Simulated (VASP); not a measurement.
All values below come from optB86b-vdW, VASP's PBE PAW potentials (set 64) (plane waves; VASP).

VASP input:

**KPOINTS**
```
Automatic
0
Gamma
 9 9 3
0 0 0
```

File POSCAR:
```
C
1.0
  1.2334404108  -2.1363809623   0.0000000000
  1.2334404108   2.1363809623   0.0000000000
  0.0000000000   0.0000000000   6.5856008821
C
4
direct
  0.0000000000   1.0000000000   0.2500000000
  0.0000000000   0.0000000000   0.7500000000
  0.3333330000   0.6666670000   0.2500000000
  0.6666670000   0.3333330000   0.7500000000
```

**INCAR**
```
SYSTEM = C
PREC = Accurate; ENCUT = 520; LREAL = .FALSE.
LASPH = .TRUE.
EDIFF = 1E-6; NELM = 100; ALGO = Normal
ISMEAR = 0; SIGMA = 0.05
GGA = MK; LUSE_VDW = .TRUE.; AGGAC = 0.0
PARAM1 = 0.1234; PARAM2 = 1.0
IBRION = 2; NSW = 60; ISIF = 3
EDIFFG = -0.02
LWAVE = .FALSE.; LCHARG = .FALSE.
```

POTCAR, in this order: C (PBE.64 set). Program: vasp_std.

### Question
Predict the energy per atom (σ→0) and band gap (on the k-mesh).

### Answer

```yaml
energy per atom (σ→0): -8.132 eV/atom
band gap (on the k-mesh): none (metal, semimetal or under 0.01 eV)
```

### OSZICAR
```
...
DAV:   4    -0.325303256850E+02   -0.35303E-06   -0.98927E-07   604   0.750E-03
   2 F= -.32530326E+02 E0= -.32529691E+02  d E =0.149580E-03
       N       E                     dE             d eps       ncg     rms          rms(c)
DAV:   1    -0.325305342420E+02   -0.20891E-03   -0.29712E-03   652   0.564E-01    0.374E-02
DAV:   2    -0.325305177887E+02    0.16453E-04   -0.43075E-05   728   0.567E-02    0.251E-02
DAV:   3    -0.325305097054E+02    0.80833E-05   -0.14271E-05   704   0.300E-02    0.320E-03
DAV:   4    -0.325305094665E+02    0.23898E-06   -0.45892E-07   440   0.517E-03
   3 F= -.32530509E+02 E0= -.32529874E+02  d E =-.342019E-04
```

The compound is C in the graphite structure. This run relaxes it. Symmetry was kept, so distortions that lower it aren't found. The k-mesh is coarse (spacing up to 0.33 per Å, 2π included), so the numbers may not be converged in it. The start is the result of an earlier pass.
